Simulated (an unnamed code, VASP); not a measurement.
# SnSe2 in two plane-wave programs

One calculation is typed for both programs; each brings its own data sets. How far apart do they land? The cell is taken from a series of runs on this material, whose earlier steps may have relaxed, scaled, displaced or heated it; both programs get it as it stands.

Method: plane waves, with VASP 6.6.1 beside it; PBE, in the unnamed code.

### Step 1. The structure

The cell holds 3 atoms: 1 Sn and 2 Se. Cell: a = 3.984 Å, b = 3.984 Å, c = 30.460 Å, α = 90.0°, β = 90.0°, γ = 120.0°. Vacuum lies along c.

As a file:

```
Sn Se
1.0
     3.98390    0.00000    0.00000
    -1.99195    3.45016    0.00000
     0.00000    0.00000   30.46000
Sn Se
1 2
Direct
  0.33333 0.66667 0.32830
  0.66667 0.33333 0.38446
  0.66667 0.33333 0.27214
```

### Step 2. VASP: zone-centre phonons, PBE

Second derivatives magnify differences that forces hide, and they need a tight electronic threshold.

Lines of VASP's logs that name or quote its potential files are left out.

INCAR

```
SYSTEM = SnSe2
PREC = Accurate
ENCUT = 500
EDIFF = 1E-08
NELM = 120
ISMEAR = 0
SIGMA = 0.1
LREAL = .FALSE.
ALGO = Normal
GGA = PE
NBANDS = 19
LORBIT = 11
LWAVE = .FALSE.
LCHARG = .FALSE.
ISIF = 2
IBRION = 8
LASPH = .TRUE.
GGA_COMPAT = .FALSE.
NELMDL = -8
KPAR = 2
```

POSCAR

```
SnSe2
1.0
    3.9839046356      0.0000000000      0.0000000000
   -1.9919523178      3.4501626207      0.0000000000
    0.0000000000      0.0000000000     30.4600000000
Sn Se
1 2
Direct
    0.3333333333      0.6666666667      0.3282994091
    0.6666666666      0.3333333334      0.3844619528
    0.6666666666      0.3333333334      0.2721368654
```

KPOINTS

```
Automatic mesh
0
Gamma
12 12 1
0 0 0
```

The projector-augmented-wave data sets are Sn_d and Se (PBE family, release 64).

Launch:

```bash
$ mpirun -np 2 vasp_std
```

Numbers of over 12 decimals in the logs are rounded to 6 here.

What it wrote:

```text
[banner, memory and clock lines left out]
running    2 mpi-ranks, on    1 nodes
 distrk:  each k-point on    1 cores,    2 groups
 distr:  one band on    1 cores,    1 groups

 POSCAR found type information on POSCAR SnSe
 POSCAR found :  2 types and       3 ions
 LDA part: xc-table for (Slater+PW92), standard interpolation
 POSCAR, INCAR and KPOINTS ok, starting setup
 FFT: planning ... GRIDC
 FFT: planning ... GRID_SOFT
 FFT: planning ... GRID
 WAVECAR not read
 entering main loop
       N       E                     dE             d eps       ncg     rms          rms(c)
DAV:   1     0.171650829814E+03    0.17165E+03   -0.10051E+04   874   0.971E+02
DAV:   2     0.992886369485E+01   -0.16172E+03   -0.15915E+03   992   0.209E+02
DAV:   3    -0.107179981936E+02   -0.20647E+02   -0.20482E+02   892   0.839E+01
DAV:   4    -0.113083675726E+02   -0.59037E+00   -0.58888E+00   923   0.177E+01
DAV:   5    -0.113202249491E+02   -0.11857E-01   -0.11856E-01  1039   0.269E+00
DAV:   6    -0.113205327733E+02   -0.30782E-03   -0.30782E-03   952   0.359E-01
DAV:   7    -0.113205394249E+02   -0.66516E-05   -0.66516E-05  1058   0.447E-02
DAV:   8    -0.113205395371E+02   -0.11222E-06   -0.11177E-06   965   0.583E-03    0.409E+00
DAV:   9    -0.109369769946E+02    0.38356E+00   -0.97081E-01   979   0.832E+00    0.261E+00
DAV:  10    -0.109247115932E+02    0.12265E-01   -0.21466E-01   794   0.245E+00    0.725E-01
DAV:  11    -0.109230052762E+02    0.17063E-02   -0.20460E-02   805   0.124E+00    0.299E-01
DAV:  12    -0.109236072597E+02   -0.60198E-03   -0.28652E-03   776   0.378E-01    0.939E-02
DAV:  13    -0.109236283149E+02   -0.21055E-04   -0.17621E-04  1037   0.932E-02    0.408E-02
DAV:  14    -0.109237411971E+02   -0.11288E-03   -0.87574E-05   773   0.532E-02    0.121E-02
[...]
DAV:  19    -0.109238348761E+02   -0.13571E-04   -0.70448E-07   873   0.190E-03    0.569E-04
DAV:  20    -0.109238418364E+02   -0.69603E-05   -0.40000E-07   760   0.165E-03    0.476E-04
DAV:  21    -0.109238430959E+02   -0.12595E-05   -0.29505E-08   794   0.539E-04    0.175E-04
DAV:  22    -0.109238438040E+02   -0.70807E-06   -0.13042E-08   726   0.319E-04    0.118E-04
DAV:  23    -0.109238441104E+02   -0.30639E-06   -0.52399E-09   759   0.278E-04    0.856E-05
DAV:  24    -0.109238441503E+02   -0.39888E-07    0.16421E-09   718   0.960E-05    0.331E-05
DAV:  25    -0.109238441784E+02   -0.28073E-07    0.16980E-09   662   0.705E-05    0.159E-05
DAV:  26    -0.109238441867E+02   -0.83814E-08    0.19759E-09   596   0.375E-05
   1 F= -.10923844E+02 E0= -.10921494E+02  d E =-.470090E-02
 Linear response reoptimize wavefunctions to high precision
DAV:   1    -0.109238441936E+02   -0.68690E-08    0.19915E-09   727   0.259E-05
DAV:   2    -0.109238441935E+02    0.11096E-09    0.20286E-09   515   0.947E-06
DAV:   3    -0.109238441936E+02   -0.10186E-09    0.20282E-09   469   0.552E-06
 Linear response DOF=           4
 Linear response progress:
  Degree of freedom:   1/  4
       N       E                     dE             d eps       ncg     rms          rms(c)
RMM:   1    -0.209681754127E+00   -0.20968E+00    0.59448E-01  3308   0.127E+01
RMM:   2    -0.214701721185E+00   -0.50200E-02   -0.14754E-02  4971   0.883E-01    0.732E-02
RMM:   3    -0.214522126801E+00    0.17959E-03   -0.14016E-03  5350   0.250E-01    0.371E-02
RMM:   4    -0.214230638529E+00    0.29149E-03   -0.13709E-04  5504   0.837E-02    0.198E-02
RMM:   5    -0.214051289322E+00    0.17935E-03   -0.25144E-05  5308   0.357E-02    0.540E-03
RMM:   6    -0.214039135553E+00    0.12154E-04   -0.36208E-06  5872   0.143E-02    0.235E-03
RMM:   7    -0.214050348284E+00   -0.11213E-04   -0.59009E-07  5771   0.594E-03    0.454E-04
RMM:   8    -0.214049930232E+00    0.41805E-06   -0.14816E-08  6082   0.247E-03    0.264E-04
RMM:   9    -0.214051842032E+00   -0.19118E-05    0.31895E-07  5825   0.109E-03    0.772E-05
RMM:  10    -0.214052499557E+00   -0.65753E-06    0.10565E-07  6256   0.511E-04    0.366E-05
RMM:  11    -0.214052720118E+00   -0.22056E-06    0.11434E-07  6165   0.241E-04    0.175E-05
RMM:  12    -0.214052782497E+00   -0.62379E-07    0.48758E-08  6263   0.117E-04    0.707E-06
RMM:  13    -0.214052845024E+00   -0.62527E-07    0.18694E-08  5937   0.604E-05    0.176E-06
RMM:  14    -0.214052831696E+00    0.13328E-07    0.14409E-08  6128   0.319E-05    0.134E-06
RMM:  15    -0.214052837126E+00   -0.54292E-08    0.10862E-08  4802   0.171E-05    0.449E-07
 first order change of Fermi-energy  -0.12852E-04
 force on displaced ion       1 direction 1 :  -3.058  -0.000   0.000
 Linear response progress:
  Degree of freedom:   2/  4
       N       E                     dE             d eps       ncg     rms          rms(c)
RMM:   1    -0.235058992443E+00   -0.23506E+00    0.70640E-01   857   0.131E+01
RMM:   2    -0.238796164859E+00   -0.37372E-02   -0.16813E-02  1280   0.922E-01    0.106E-01
RMM:   3    -0.237920079308E+00    0.87609E-03   -0.21648E-03  1382   0.292E-01    0.855E-02
RMM:   4    -0.237353393504E+00    0.56669E-03   -0.32031E-04  1394   0.114E-01    0.418E-02
RMM:   5    -0.236763604515E+00    0.58979E-03   -0.10760E-04  1356   0.761E-02    0.146E-02
RMM:   6    -0.236653031074E+00    0.11057E-03   -0.15416E-05  1450   0.343E-02    0.720E-03
RMM:   7    -0.236710073669E+00   -0.57043E-04   -0.19402E-06  1378   0.133E-02    0.158E-03
RMM:   8    -0.236709444496E+00    0.62917E-06   -0.33360E-07  1462   0.539E-03    0.114E-03
RMM:   9    -0.236719745117E+00   -0.10301E-04   -0.31787E-08  1392   0.261E-03    0.281E-04
RMM:  10    -0.236721274553E+00   -0.15294E-05   -0.75607E-09  1472   0.123E-03    0.167E-04
RMM:  11    -0.236723462640E+00   -0.21881E-05   -0.19151E-08  1390   0.821E-04    0.151E-04
RMM:  12    -0.236722889255E+00    0.57338E-06   -0.16529E-08  1476   0.422E-04    0.107E-04
RMM:  13    -0.236721860068E+00    0.10292E-05    0.19542E-07  1417   0.405E-04    0.234E-05
RMM:  14    -0.236721927983E+00   -0.67915E-07    0.68930E-09  1513   0.115E-04    0.123E-05
RMM:  15    -0.236721857972E+00    0.70011E-07    0.16549E-08  1460   0.556E-05    0.811E-06
RMM:  16    -0.236721921125E+00   -0.63153E-07   -0.17850E-09  1509   0.267E-05    0.473E-06
RMM:  17    -0.236721990735E+00   -0.69609E-07    0.35606E-09  1427   0.206E-05    0.340E-06
RMM:  18    -0.236721971861E+00    0.18874E-07   -0.10234E-09  1489   0.840E-06    0.218E-06
RMM:  19    -0.236721989305E+00   -0.17444E-07    0.44948E-10  1311   0.941E-06    0.193E-06
RMM:  20    -0.236721967416E+00    0.21889E-07   -0.63592E-09  1323   0.435E-06    0.524E-07
RMM:  21    -0.236721965131E+00    0.22853E-08   -0.18510E-09  1140   0.250E-06    0.619E-07
 first order change of Fermi-energy   0.95044E-04
 force on displaced ion       1 direction 3 :  -0.000  -0.000 -10.768
 Linear response progress:
  Degree of freedom:   3/  4
       N       E                     dE             d eps       ncg     rms          rms(c)
RMM:   1    -0.794597232097E-01   -0.79460E-01    0.63921E-02  6447   0.130E+00
RMM:   2    -0.794778155670E-01   -0.18092E-04   -0.22768E-03  4782   0.244E-01    0.102E-01
RMM:   3    -0.796718532997E-01   -0.19404E-03   -0.18960E-04  5302   0.746E-02    0.511E-02
RMM:   4    -0.800107021408E-01   -0.33885E-03   -0.77125E-05  5316   0.489E-02    0.796E-03
RMM:   5    -0.800355476075E-01   -0.24845E-04   -0.66651E-06  5636   0.171E-02    0.269E-03
RMM:   6    -0.800382170046E-01   -0.26694E-05   -0.55959E-07  5869   0.378E-03    0.145E-03
RMM:   7    -0.800453088573E-01   -0.70919E-05   -0.27997E-07  5556   0.159E-03    0.306E-04
RMM:   8    -0.800476599827E-01   -0.23511E-05   -0.78005E-08  5949   0.501E-04    0.953E-05
RMM:   9    -0.800474226237E-01    0.23736E-06    0.35327E-07  5877   0.184E-04    0.258E-05
RMM:  10    -0.800474739419E-01   -0.51318E-07   -0.10014E-07  6351   0.592E-05    0.145E-05
RMM:  11    -0.800476126491E-01   -0.13871E-06   -0.24703E-08  5855   0.243E-05    0.652E-06
RMM:  12    -0.800476452744E-01   -0.32625E-07    0.80818E-09  5558   0.124E-05    0.201E-06
RMM:  13    -0.800476390986E-01    0.61758E-08   -0.40862E-10  5598   0.393E-06    0.793E-07
 first order change of Fermi-energy  -0.15801E-04
 force on displaced ion       2 direction 1 :   0.713  -0.000  -0.000
 Linear response progress:
  Degree of freedom:   4/  4
       N       E                     dE             d eps       ncg     rms          rms(c)
RMM:   1    -0.112926473212E+00   -0.11293E+00    0.57928E-02  1571   0.135E+00
RMM:   2    -0.110741661227E+00    0.21848E-02   -0.30714E-03  1318   0.255E-01    0.841E-02
RMM:   3    -0.110552312696E+00    0.18935E-03   -0.26117E-04  1397   0.815E-02    0.462E-02
RMM:   4    -0.110482052327E+00    0.70260E-04   -0.81085E-05  1394   0.402E-02    0.275E-02
RMM:   5    -0.110462140819E+00    0.19912E-04   -0.30170E-05  1406   0.294E-02    0.830E-03
RMM:   6    -0.110469531729E+00   -0.73909E-05   -0.20387E-06  1434   0.959E-03    0.414E-03
RMM:   7    -0.110476232254E+00   -0.67005E-05   -0.57301E-07  1363   0.429E-03    0.586E-04
RMM:   8    -0.110476000628E+00    0.23163E-06   -0.44607E-08  1409   0.145E-03    0.342E-04
RMM:   9    -0.110478185079E+00   -0.21845E-05   -0.10794E-07  1351   0.121E-03    0.190E-04
RMM:  10    -0.110479780262E+00   -0.15952E-05   -0.56324E-08  1440   0.587E-04    0.112E-04
RMM:  11    -0.110481234021E+00   -0.14538E-05   -0.86216E-07  1452   0.433E-04    0.733E-05
RMM:  12    -0.110481679093E+00   -0.44507E-06    0.75550E-08  1383   0.266E-04    0.297E-05
RMM:  13    -0.110481790350E+00   -0.11126E-06   -0.26639E-07  1528   0.137E-04    0.191E-05
RMM:  14    -0.110481789369E+00    0.98179E-09   -0.22046E-07  1381   0.983E-05    0.981E-06
RMM:  15    -0.110481803349E+00   -0.13981E-07    0.19511E-07  1522   0.493E-05    0.521E-06
RMM:  16    -0.110481821876E+00   -0.18526E-07   -0.11045E-07  1410   0.382E-05    0.345E-06
RMM:  17    -0.110481831743E+00   -0.98668E-08    0.61952E-08  1469   0.178E-05    0.184E-06
 first order change of Fermi-energy  -0.45250E+00
 force on displaced ion       2 direction 3 :  -0.000   0.000  -8.117
 Linear response finished
```

Parts of OUTCAR (step 2):

```text
ion  position               nearest neighbor table
   1  0.333  0.667  0.328-   3 2.87   2 2.87   3 2.87   2 2.87   3 2.87   2 2.87
   2  0.667  0.333  0.384-   1 2.87   1 2.87   1 2.87
   3  0.667  0.333  0.272-   1 2.87   1 2.87   1 2.87

  LATTYP: Found a hexagonal cell.
 ALAT       =     3.9839046356
 C/A-ratio  =     7.6457653448

 Subroutine GETGRP returns: Found 12 space group operations
 (whereof  6 operations were pure point group operations)

The static configuration has the point symmetry C_3v.
 The point group associated with its full space group is D_3h.

 Found     19 irreducible k-points:

   k-points           NKPTS =     19   k-points in BZ     NKDIM =     19   number of bands    NBANDS=     19

   dimension x,y,z NGX =    30 NGY =   30 NGZ =  224
   dimension x,y,z NGXF=    60 NGYF=   60 NGZF=  448

   ENCUT  =  500.0 eV  36.75 Ry    6.06 a.u.   7.26  7.26 55.54*2*pi/ulx,y,z

   NELECT =      26.0000    total number of electrons

 k-points in reciprocal lattice and weights: Automatic mesh
   0.00000000  0.00000000  0.00000000       0.007
   0.08333333  0.00000000  0.00000000       0.042
   0.16666667  0.00000000  0.00000000       0.042
   0.25000000  0.00000000  0.00000000       0.042
   0.33333333  0.00000000  0.00000000       0.042
   0.41666667  0.00000000  0.00000000       0.042
   0.50000000  0.00000000  0.00000000       0.021
   0.08333333  0.08333333  0.00000000       0.042
   0.16666667  0.08333333  0.00000000       0.083
[...]
0.33333333  0.25000000  0.00000000       0.083
   0.33333333  0.33333333  0.00000000       0.014

 average (electrostatic) potential at core
       1-111.2633       2 -61.6695       3 -61.6695

  Total       -3.0183811     -3.0183811      0.0247195      0.0000000      0.0000000      0.0000000
  in kB      -11.5506454    -11.5506454      0.0945957      0.0000000      0.0000000      0.0000000
  external PRESSURE =      -7.6688984 kB  Pullay stress =       0.0000000 kB

  energy-cutoff  :      500.00
  volume of cell :      418.68
      direct lattice vectors                 reciprocal lattice vectors
     3.983904636  0.000000000  0.000000000     0.251010024  0.144920705  0.000000000
    -1.991952318  3.450162621  0.000000000     0.000000000  0.289841410  0.000000000
     0.000000000  0.000000000 30.460000000     0.000000000  0.000000000  0.032829941

 POSITION                                       TOTAL-FORCE (eV/Angst)
 -----------------------------------------------------------------------------------
     -0.00000      2.30011     10.00000        -0.000000      0.000000     -0.000000
      1.99195      1.15005     11.71071         0.000000     -0.000000      0.010774
      1.99195      1.15005      8.28929        -0.000000     -0.000000     -0.010774
 -----------------------------------------------------------------------------------
    total drift:                                0.000000     -0.000000      0.000072

 Eigenvectors and eigenvalues of the dynamical matrix
 ----------------------------------------------------

   1 f  =    6.233987 THz    39.169295 2PiTHz  207.943419 cm-1    25.781686 meV
             X         Y         Z           dx          dy          dz
     -0.000000  2.300108 10.000000    -0.000000   -0.000000   -0.755270
      1.991952  1.150054 11.710711     0.000000    0.000000    0.463448
      1.991952  1.150054  8.289289     0.000000    0.000000    0.463448

   2 f  =    5.792812 THz    36.397314 2PiTHz  193.227425 cm-1    23.957137 meV
             X         Y         Z           dx          dy          dz
     -0.000000  2.300108 10.000000    -0.000000   -0.000000   -0.000000
      1.991952  1.150054 11.710711     0.000000   -0.000000    0.707107
      1.991952  1.150054  8.289289     0.000000    0.000000   -0.707107

   3 f  =    3.335411 THz    20.957005 2PiTHz  111.257336 cm-1    13.794145 meV
             X         Y         Z           dx          dy          dz
     -0.000000  2.300108 10.000000    -0.000002   -0.752302   -0.000000
      1.991952  1.150054 11.710711     0.000001    0.465855   -0.000000
      1.991952  1.150054  8.289289     0.000001    0.465855   -0.000000

   4 f  =    3.335411 THz    20.957005 2PiTHz  111.257336 cm-1    13.794145 meV
             X         Y         Z           dx          dy          dz
     -0.000000  2.300108 10.000000     0.752302   -0.000002   -0.000000
      1.991952  1.150054 11.710711    -0.465855    0.000001   -0.000000
      1.991952  1.150054  8.289289    -0.465855    0.000001   -0.000000

   5 f/i=    0.002760 THz     0.017341 2PiTHz    0.092058 cm-1     0.011414 meV
             X         Y         Z           dx          dy          dz
     -0.000000  2.300108 10.000000     0.000000   -0.000000    0.655414
      1.991952  1.150054 11.710711     0.000000   -0.000000    0.534056
      1.991952  1.150054  8.289289     0.000000   -0.000000    0.534056

   6 f/i=    0.016543 THz     0.103940 2PiTHz    0.551802 cm-1     0.068415 meV
             X         Y         Z           dx          dy          dz
     -0.000000  2.300108 10.000000    -0.657694   -0.038483    0.000000
      1.991952  1.150054 11.710711    -0.531049   -0.031073    0.000000
      1.991952  1.150054  8.289289    -0.531049   -0.031073    0.000000

   7 f/i=    0.016543 THz     0.103940 2PiTHz    0.551802 cm-1     0.068415 meV
             X         Y         Z           dx          dy          dz
     -0.000000  2.300108 10.000000     0.038483   -0.657694   -0.000000
      1.991952  1.150054 11.710711     0.031073   -0.531049   -0.000000
      1.991952  1.150054  8.289289     0.031073   -0.531049   -0.000000

   8 f/i=    3.040189 THz    19.102068 2PiTHz  101.409775 cm-1    12.573204 meV
             X         Y         Z           dx          dy          dz
     -0.000000  2.300108 10.000000     0.000000    0.000000    0.000000
      1.991952  1.150054 11.710711     0.707107    0.000006   -0.000000
      1.991952  1.150054  8.289289    -0.707107   -0.000006    0.000000

   9 f/i=    3.040189 THz    19.102068 2PiTHz  101.409775 cm-1    12.573204 meV
             X         Y         Z           dx          dy          dz
     -0.000000  2.300108 10.000000    -0.000000   -0.000000   -0.000000
      1.991952  1.150054 11.710711    -0.000006    0.707107   -0.000000
      1.991952  1.150054  8.289289     0.000006   -0.707107   -0.000000

 ELASTIC MODULI CONTR FROM IONIC RELAXATION (kBar)
 Direction    XX          YY          ZZ          XY          YZ          ZX
 --------------------------------------------------------------------------------
 XX          -2.5801     -1.4163    -22.0238     -0.0000     -0.0000      0.0000
 YY          -1.4163     -2.5801    -22.0238      0.0000      0.0000      0.0000
 ZZ         -22.0238    -22.0238   -242.7437     -0.0000      0.0000      0.0000
 XY          -0.0000      0.0000     -0.0000     -0.5819      0.0000     -0.0000
 YZ          -0.0000      0.0000      0.0000      0.0000      0.0000      0.0000
 ZX           0.0000      0.0000      0.0000     -0.0000     -0.0000     -0.0000
 --------------------------------------------------------------------------------
```

The gap is under twice the smearing width, so the edge states are partly filled and the run can't tell a small gap from a semimetal.

(Part 1 of 2 ends here.)

[Lines on the potential files, build, host, timing and source positions are cut from VASP's logs without a mark.]

[Logs are printed without paths, hosts, clocks, repeated set-up lines and the standing remarks that a program may print on its own settings, such as how far it seeks lower states.]

[Hosts, paths, dates, database ids (printed as entryN), source tags and the programs' standing remarks are cut or masked in the printed files.]

[VASP runs that did not converge can be left out without a line of their own.]
